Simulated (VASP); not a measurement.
Output of a VASP run:

OSZICAR:
```
       N       E                     dE             d eps       ncg     rms          rms(c)
DAV:   1     0.172441051602E+03    0.17244E+03   -0.10494E+04  2712   0.147E+03
DAV:   2    -0.138106216360E+02   -0.18625E+03   -0.17958E+03  3231   0.506E+02
DAV:   3    -0.233690416338E+02   -0.95584E+01   -0.92891E+01  3809   0.994E+01
DAV:   4    -0.239041565570E+02   -0.53511E+00   -0.53423E+00  4024   0.233E+01
DAV:   5    -0.239233996482E+02   -0.19243E-01   -0.19236E-01  3987   0.332E+00    0.133E+01
DAV:   6    -0.206003348252E+02    0.33231E+01   -0.15175E+01  4359   0.388E+01    0.465E+00
DAV:   7    -0.204858349275E+02    0.11450E+00   -0.70496E-01  3770   0.975E+00    0.291E+00
DAV:   8    -0.204777063814E+02    0.81285E-02   -0.16956E-01  3719   0.440E+00    0.894E-01
DAV:   9    -0.204735855067E+02    0.41209E-02   -0.38880E-02  3721   0.191E+00    0.465E-01
DAV:  10    -0.204737218616E+02   -0.13635E-03   -0.24511E-03  3825   0.655E-01    0.176E-01
DAV:  11    -0.204736120555E+02    0.10981E-03   -0.72008E-04  3455   0.271E-01    0.362E-02
DAV:  12    -0.204736106612E+02    0.13943E-05   -0.33093E-05  3653   0.752E-02    0.753E-03
DAV:  13    -0.204736107457E+02   -0.84588E-07   -0.15915E-06  4492   0.148E-02    0.679E-03
DAV:  14    -0.204736113484E+02   -0.60261E-06   -0.34005E-07  3142   0.939E-03    0.353E-03
DAV:  15    -0.204736113138E+02    0.34561E-07   -0.68225E-08  1782   0.359E-03
   1 F= -.21224568E+02 E0= -.21224329E+02  d E =-.717224E-03
```

File OUTCAR:
```
------------------------ aborting loop because EDIFF is reached ----------------------------------------
 Edisp (eV)   -0.75096
  FORCE on cell =-STRESS in cart. coord.  units (eV):
  Direction    XX          YY          ZZ          XY          YZ          ZX
  --------------------------------------------------------------------------------------
  Total       1.38134     1.38134     1.38134     0.00000    -0.00000     0.00000
  in kB     108.05502   108.05502   108.05502     0.00000    -0.00000     0.00000
  external pressure =      108.06 kB  Pullay stress =        0.00 kB
  volume of cell :       20.48
      direct lattice vectors                 reciprocal lattice vectors
     0.000000000  2.171595969  2.171595969    -0.230245408  0.230245408  0.230245408
     2.171595969  0.000000000  2.171595969     0.230245408 -0.230245408  0.230245408
     2.171595969  2.171595969  0.000000000     0.230245408  0.230245408 -0.230245408
  FREE ENERGIE OF THE ION-ELECTRON SYSTEM (eV)
  ---------------------------------------------------
  free  energy   TOTEN  =       -21.2245684743 eV

  energy  without entropy=      -21.2238512503  energy(sigma->0) =      -21.22432940
```
(Selected blocks of OUTCAR.)

File POSCAR:
```
NbN
1
    0.0000000000     2.1715959691     2.1715959691
    2.1715959691     0.0000000000     2.1715959691
    2.1715959691     2.1715959691     0.0000000000
Nb N
1 1
Direct
  0.0000000000   0.0000000000   0.0000000000
  0.5000000000   0.5000000000   0.5000000000
```

Task: Reconstruct the remaining input files.

Result: One answer among several that fit: the input of the run itself, PBE GGA with D3 dispersion (zero damping), plane waves, VASP's PBE PAW potentials (set 64).

### KPOINTS
```
Regular mesh
0
gamma
14 14 14
```

INCAR:
```
# general
SYSTEM  = NbN
PREC    = Accurate
ENCUT   = 520   # plane-wave cut-off (eV)
LREAL   = .False.   # projection in real space or not
LASPH   = .True.   # aspherical one-centre terms

# electronic loop
EDIFF   = 1E-7   # SCF stop (eV)
NELM    = 100   # most electronic steps
ALGO    = Normal   # blocked Davidson
LMAXMIX = 4

# smearing
ISMEAR  = 1   # Methfessel-Paxton
SIGMA   = 0.1   # width (eV)

# functional
GGA     = PE
IVDW    = 11   # D3, zero damping

# ions
ISIF    = 2   # forces and stress, cell fixed

# output
LWAVE   = .False.
LCHARG  = .False.
```

POTCAR, in this order: Nb_sv N (PBE.64 set). Program: vasp_std.

The compound is NbN in the rock salt structure, the cubic δ form, which competes with hexagonal ones. This cell is one point of a volume scan, at 0.97 of the reference volume. VASP warned that the highest band is occupied, so more bands are needed.
